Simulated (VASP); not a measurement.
# A VASP study of MnO2 (Pyrolusite) (PBEsol + D3(BJ) + U): structure first, properties next, part 4 of 10

Aim: relax MnO2 (Pyrolusite) with PBEsol + D3(BJ) + U, compute its properties on that cell and hold them against experiment. The start is a cell from a database of measured crystal structures.

VASP 6.6.1, plane waves and PAW; the level of theory is named at each step.

So far, gap on the k-mesh (eV): step 3 (magnetic order: antiferromagnetic within the cell) 0.224.

**5. Magnetic order: antiferromagnetic, q = (1/2, 1/2, 1/2)**

Level of this step: PBEsol with D3(BJ), DFT+U (Mn d 5 eV), spin-polarised from an antiferromagnetic start; plane waves and PAW (Mn_pv, O) (VASP).

Next, a pattern with opposite moments, which needs a doubled cell; q is given in the reciprocal vectors of the primitive cell.

Input file INCAR:

```
SYSTEM = MnO2
PREC = Accurate
ENCUT = 520
EDIFF = 1E-06
NELM = 100
ISMEAR = 0
SIGMA = 0.05
LREAL = .FALSE.
ALGO = Normal
GGA = PS
IVDW = 12
NBANDS = 68
ISPIN = 2
MAGMOM = 4 -4 4 -4 0 0 0 0 0 0 0 0
LDAU = .TRUE.
LDAUTYPE = 2
LDAUL = 2 -1
LDAUU = 5 0
LDAUJ = 0 0
LDAUPRINT = 1
LASPH = .TRUE.
LMAXMIX = 4
LORBIT = 11
LWAVE = .FALSE.
LCHARG = .FALSE.
KPAR = 8
ISIF = 2
```

Input file POSCAR:

```
MnO2
1.0
   -4.3983000000      0.0000000000     -2.8730000000
    0.0000000000     -4.3983000000      2.8730000000
   -4.3983000000      0.0000000000      2.8730000000
Mn O
4 8
Direct
    0.0000000000      0.0000000000      0.0000000000
    0.5000000000      0.0000000000      0.5000000000
    0.2500000000      0.5000000000      0.2500000000
    0.7500000000      0.5000000000      0.7500000000
    0.6948500000      0.6948500000      0.0000000000
    0.1948500000      0.6948500000      0.5000000000
    0.2500000000      0.1948500000      0.5551500000
    0.7500000000      0.1948500000      0.0551500000
    0.3051500000      0.3051500000      0.0000000000
    0.8051500000      0.3051500000      0.5000000000
    0.2500000000      0.8051500000      0.9448500000
    0.7500000000      0.8051500000      0.4448500000
```

Input file KPOINTS:

```
Automatic mesh
0
Gamma
5 5 5
0 0 0
```

The projector-augmented-wave data sets are Mn_pv and O (PBE family, release 64).

The run is started by

```sh
> mpirun -np 8 vasp_std
```

What it wrote:

```text
[... set-up lines as in an earlier step ...]
 entering main loop
       N       E                     dE             d eps       ncg     rms          rms(c)
DAV:   1     0.143437994321E+04    0.14344E+04   -0.53158E+04  4992   0.179E+03
DAV:   2     0.707909962296E+02   -0.13636E+04   -0.12408E+04  5124   0.543E+02
DAV:   3    -0.105422802581E+03   -0.17621E+03   -0.16785E+03  5244   0.203E+02
DAV:   4    -0.112559468311E+03   -0.71367E+01   -0.70919E+01  5296   0.398E+01
DAV:   5    -0.112643918332E+03   -0.84450E-01   -0.84355E-01  5380   0.485E+00    0.638E+01
DAV:   6    -0.916817775897E+02    0.20962E+02   -0.14795E+02  5892   0.106E+02    0.543E+01
DAV:   7    -0.885884808195E+02    0.30933E+01   -0.62577E+01  5080   0.782E+01    0.266E+01
DAV:   8    -0.870009613591E+02    0.15875E+01   -0.74500E+00  5208   0.220E+01    0.124E+01
DAV:   9    -0.869846830167E+02    0.16278E-01   -0.10897E+00  5232   0.152E+01    0.647E+00
DAV:  10    -0.869147853068E+02    0.69898E-01   -0.77854E-01  5172   0.719E+00    0.180E+00
DAV:  11    -0.869156767819E+02   -0.89148E-03   -0.49585E-02  5316   0.182E+00    0.839E-01
DAV:  12    -0.869178017237E+02   -0.21249E-02   -0.99227E-03  5188   0.510E-01    0.505E-01
DAV:  13    -0.869179205725E+02   -0.11885E-03   -0.89522E-04  5168   0.267E-01    0.142E-01
DAV:  14    -0.869179585701E+02   -0.37998E-04   -0.46124E-04  5452   0.110E-01    0.841E-02
DAV:  15    -0.869179772807E+02   -0.18711E-04   -0.51170E-05  5156   0.629E-02    0.163E-02
DAV:  16    -0.869179771370E+02    0.14367E-06   -0.78614E-06  5220   0.168E-02
   1 F= -.88448258E+02 E0= -.88448258E+02  d E =-.158946E-13  mag=    -0.0000
```

It took 30 s on 8 MPI ranks of Intel Xeon 6975P-C (Granite Rapids), shared host; peak memory 3.2 GiB; 3.9 min of CPU time.

From OUTCAR (step 5):

```text
   ENCUT  =  520.0 eV  38.22 Ry    6.18 a.u.   9.77  9.77  9.77*2*pi/ulx,y,z

   NELECT =     100.0000    total number of electrons

atom =   1  type =  1  l = 2

 onsite density matrix

spin component  1

  0.6268  0.0000  0.2078 -0.0000 -0.0000
  0.0000  0.7470  0.0000  0.2206  0.0000
  0.2078  0.0000  0.8351  0.0000  0.0000
 -0.0000  0.2206  0.0000  0.7470  0.0000
 -0.0000  0.0000  0.0000  0.0000  0.9702

spin component  2

  0.2415 -0.0000 -0.1171 -0.0000 -0.0000
 -0.0000  0.2228 -0.0000 -0.1065 -0.0000
 -0.1171 -0.0000  0.1371  0.0000 -0.0000
 -0.0000 -0.1065  0.0000  0.2228 -0.0000
 -0.0000 -0.0000 -0.0000 -0.0000  0.1145

 occupancies and eigenvectors

  o =  0.0611  v =  0.0000  0.0000  0.0000  0.0000  0.0000  0.5443 -0.0000  0.8389  0.0000  0.0000      0.0000  0.0000  0.0000  0.0000  0.0000  0.0000  0.0000  0.0000  0.0000  0.0000
  o =  0.1145  v =  0.0000  0.0000  0.0000  0.0000  0.0000  0.0000  0.0000  0.0000  0.0000 -1.0000      0.0000  0.0000  0.0000  0.0000  0.0000  0.0000  0.0000  0.0000  0.0000  0.0000
  o =  0.1163  v =  0.0000  0.0000  0.0000  0.0000  0.0000  0.0000  0.7071 -0.0000  0.7071  0.0000      0.0000  0.0000  0.0000  0.0000  0.0000  0.0000  0.0000  0.0000  0.0000  0.0000
  o =  0.3175  v =  0.0000  0.0000  0.0000  0.0000  0.0000 -0.8389  0.0000  0.5443  0.0000 -0.0000      0.0000  0.0000  0.0000  0.0000  0.0000  0.0000  0.0000  0.0000  0.0000  0.0000
  o =  0.3293  v =  0.0000  0.0000  0.0000  0.0000  0.0000  0.0000  0.7071  0.0000 -0.7071  0.0000      0.0000  0.0000  0.0000  0.0000  0.0000  0.0000  0.0000  0.0000  0.0000  0.0000
  o =  0.4985  v =  0.8509  0.0000 -0.5253  0.0000  0.0000  0.0000  0.0000  0.0000  0.0000  0.0000      0.0000  0.0000  0.0000  0.0000  0.0000  0.0000  0.0000  0.0000  0.0000  0.0000
  o =  0.5263  v =  0.0000  0.7071 -0.0000 -0.7071 -0.0000  0.0000  0.0000  0.0000  0.0000  0.0000      0.0000  0.0000  0.0000  0.0000  0.0000  0.0000  0.0000  0.0000  0.0000  0.0000
  o =  0.9634  v =  0.5253 -0.0000  0.8509 -0.0000 -0.0000  0.0000  0.0000  0.0000  0.0000  0.0000      0.0000  0.0000  0.0000  0.0000  0.0000  0.0000  0.0000  0.0000  0.0000  0.0000
  o =  0.9676  v =  0.0000 -0.7071 -0.0000 -0.7071  0.0000  0.0000  0.0000  0.0000  0.0000  0.0000      0.0000  0.0000  0.0000  0.0000  0.0000  0.0000  0.0000  0.0000  0.0000  0.0000
  o =  0.9702  v =  0.0000  0.0000  0.0000 -0.0000  1.0000  0.0000  0.0000  0.0000  0.0000  0.0000      0.0000  0.0000  0.0000  0.0000  0.0000  0.0000  0.0000  0.0000  0.0000  0.0000

atom =   2  type =  1  l = 2

 onsite density matrix

spin component  1

  0.2415 -0.0000 -0.1171 -0.0000 -0.0000
 -0.0000  0.2228 -0.0000 -0.1065 -0.0000
 -0.1171 -0.0000  0.1371  0.0000 -0.0000
 -0.0000 -0.1065  0.0000  0.2228  0.0000
 -0.0000 -0.0000 -0.0000  0.0000  0.1145

spin component  2

  0.6268  0.0000  0.2078 -0.0000  0.0000
  0.0000  0.7470  0.0000  0.2206  0.0000
  0.2078  0.0000  0.8351  0.0000  0.0000
 -0.0000  0.2206  0.0000  0.7470  0.0000
  0.0000  0.0000  0.0000  0.0000  0.9702

 occupancies and eigenvectors

  o =  0.0611  v =  0.5443 -0.0000  0.8389  0.0000  0.0000  0.0000  0.0000  0.0000  0.0000  0.0000      0.0000  0.0000  0.0000  0.0000  0.0000  0.0000  0.0000  0.0000  0.0000  0.0000
  o =  0.1145  v =  0.0000  0.0000  0.0000  0.0000 -1.0000  0.0000  0.0000  0.0000  0.0000  0.0000      0.0000  0.0000  0.0000  0.0000  0.0000  0.0000  0.0000  0.0000  0.0000  0.0000
  o =  0.1163  v =  0.0000  0.7071 -0.0000  0.7071  0.0000  0.0000  0.0000  0.0000  0.0000  0.0000      0.0000  0.0000  0.0000  0.0000  0.0000  0.0000  0.0000  0.0000  0.0000  0.0000
  o =  0.3175  v = -0.8389  0.0000  0.5443  0.0000 -0.0000  0.0000  0.0000  0.0000  0.0000  0.0000      0.0000  0.0000  0.0000  0.0000  0.0000  0.0000  0.0000  0.0000  0.0000  0.0000
  o =  0.3293  v =  0.0000  0.7071  0.0000 -0.7071  0.0000  0.0000  0.0000  0.0000  0.0000  0.0000      0.0000  0.0000  0.0000  0.0000  0.0000  0.0000  0.0000  0.0000  0.0000  0.0000
[...]
o =  0.3175  v = -0.8389  0.0000 -0.5443 -0.0000  0.0000  0.0000  0.0000  0.0000  0.0000  0.0000      0.0000  0.0000  0.0000  0.0000  0.0000  0.0000  0.0000  0.0000  0.0000  0.0000
  o =  0.3293  v =  0.0000  0.7071 -0.0000  0.7071 -0.0000  0.0000  0.0000  0.0000  0.0000  0.0000      0.0000  0.0000  0.0000  0.0000  0.0000  0.0000  0.0000  0.0000  0.0000  0.0000
  o =  0.4985  v =  0.0000  0.0000  0.0000  0.0000  0.0000  0.8509 -0.0000  0.5253  0.0000 -0.0000      0.0000  0.0000  0.0000  0.0000  0.0000  0.0000  0.0000  0.0000  0.0000  0.0000
  o =  0.5263  v =  0.0000  0.0000  0.0000  0.0000  0.0000  0.0000 -0.7071  0.0000 -0.7071  0.0000      0.0000  0.0000  0.0000  0.0000  0.0000  0.0000  0.0000  0.0000  0.0000  0.0000
  o =  0.9634  v =  0.0000  0.0000  0.0000  0.0000  0.0000 -0.5253 -0.0000  0.8509  0.0000 -0.0000      0.0000  0.0000  0.0000  0.0000  0.0000  0.0000  0.0000  0.0000  0.0000  0.0000
  o =  0.9676  v =  0.0000  0.0000  0.0000  0.0000  0.0000  0.0000  0.7071  0.0000 -0.7071 -0.0000      0.0000  0.0000  0.0000  0.0000  0.0000  0.0000  0.0000  0.0000  0.0000  0.0000
  o =  0.9702  v =  0.0000  0.0000  0.0000  0.0000  0.0000 -0.0000  0.0000  0.0000  0.0000  1.0000      0.0000  0.0000  0.0000  0.0000  0.0000  0.0000  0.0000  0.0000  0.0000  0.0000

 E-fermi :   5.2903

 spin component 1
 k-point     1 :       0.0000    0.0000    0.0000
  band No.  band energies     occupation
    ...
     46       4.1185      1.00000
     47       4.1674      1.00000
     48       4.3884      1.00000
     49       4.3884      1.00000
     50       5.0486      1.00000
     51       5.5919      0.00000
     52       6.5424      0.00000
     53       6.9605      0.00000
     54       6.9605      0.00000
     55       7.6783      0.00000
    ...

 k-point     2 :       0.2000   -0.0000   -0.0000
  band No.  band energies     occupation
    ...
     46       3.8948      1.00000
     47       4.0627      1.00000
     48       4.1160      1.00000
     49       4.3969      1.00000
     50       4.8564      1.00000
     51       5.8583      0.00000
     52       6.4606      0.00000
     53       6.9302      0.00000
     54       7.0426      0.00000
     55       7.6929      0.00000
    ...

 Edisp (eV)   -1.53028

  Total      -0.13137    -0.13137     2.71852     0.00000     0.00000     0.00000
  in kB      -1.89358    -1.89358    39.18389     0.00000     0.00000     0.00000
  external pressure =       11.80 kB  Pullay stress =        0.00 kB

 POSITION                                       TOTAL-FORCE (eV/Angst)
 -----------------------------------------------------------------------------------
      0.00000      0.00000      0.00000        -0.000000     -0.000000      0.216374
     -4.39830      0.00000      0.00000        -0.000000     -0.000000      0.216374
     -2.19915     -2.19915      1.43650         0.000000      0.000000      0.216374
     -6.59745     -2.19915      1.43650         0.000000      0.000000      0.216374
     -3.05616     -3.05616      0.00000        -0.017185     -0.017185     -0.108187
     -3.05616     -3.05616      2.87300        -0.017185     -0.017185     -0.108187
     -3.54129     -0.85701      1.43650         0.017185     -0.017185     -0.108187
     -3.54129     -0.85701     -1.43650         0.017185     -0.017185     -0.108187
     -1.34214     -1.34214      0.00000         0.017185      0.017185     -0.108187
     -5.74044     -1.34214      0.00000         0.017185      0.017185     -0.108187
     -5.25531     -3.54129      4.30950        -0.017185      0.017185     -0.108187
     -5.25531     -3.54129      1.43650        -0.017185      0.017185     -0.108187
 -----------------------------------------------------------------------------------
    total drift:                                0.000000     -0.000000      0.000056

  FREE ENERGIE OF THE ION-ELECTRON SYSTEM (eV)
  ---------------------------------------------------
  free  energy   TOTEN  =       -88.4482580491 eV

  energy  without entropy=      -88.4482580491  energy(sigma->0) =      -88.44825805

 magnetization (x)
# of ion       s       p       d       tot
------------------------------------------
    1        0.012   0.028   2.985   3.024
    2       -0.012  -0.028  -2.985  -3.024
    3        0.012   0.028   2.985   3.024
    4       -0.012  -0.028  -2.985  -3.024
    5       -0.002  -0.025   0.000  -0.027
    6        0.002   0.025   0.000   0.027
    7       -0.002  -0.025   0.000  -0.027
    8        0.002   0.025   0.000   0.027
    9       -0.002  -0.025   0.000  -0.027
   10        0.002   0.025   0.000   0.027
   11       -0.002  -0.025   0.000  -0.027
   12        0.002   0.025   0.000   0.027
--------------------------------------------------
tot          0.000   0.000  -0.000  -0.000

[... 3 parts as in an earlier step ...]

[... 13 further parts left out ...]
```

Numbers from this step:

* SCF cycles: 16
* free energy (TOTEN): -88.4483 eV
* Fermi energy: 5.290 eV
* pressure: 1.180 GPa
* gap on the k-mesh: 0.5433 eV
* least direct gap on the k-mesh: 0.5433 eV

Force by atom:

```csv
atom,x (eV/Å),y (eV/Å),z (eV/Å),size
Mn1,0.000,0.000,0.216,0.216
Mn2,0.000,0.000,0.216,0.216
Mn3,0.000,0.000,0.216,0.216
Mn4,0.000,0.000,0.216,0.216
O5,-0.017,-0.017,-0.108,0.111
O6,-0.017,-0.017,-0.108,0.111
O7,0.017,-0.017,-0.108,0.111
O8,0.017,-0.017,-0.108,0.111
O9,0.017,0.017,-0.108,0.111
O10,0.017,0.017,-0.108,0.111
O11,-0.017,0.017,-0.108,0.111
O12,-0.017,0.017,-0.108,0.111
```

The energy lies -1.2 meV an atom from the first pattern. The run ends antiferromagnetic with a largest moment of 3.02 μB, and the mesh shows a gap of 0.54 eV.

(Continued in part 5 of 10.)

[Lines on the potential files, build, host, timing and source positions are cut from VASP's logs without a mark.]

[Logs are printed without paths, hosts, clocks, repeated set-up lines and the standing remarks that a program may print on its own settings, such as how far it seeks lower states.]

[Hosts, paths, dates, database ids (printed as entryN), source tags and the programs' standing remarks are cut or masked in the printed files.]

[A measured line is paired with the nearest computed mode of its activity, which favours agreement.]

[In band tables of VASP the shares of atoms and orbitals are scaled to a sum of 1 inside the atoms' spheres.]
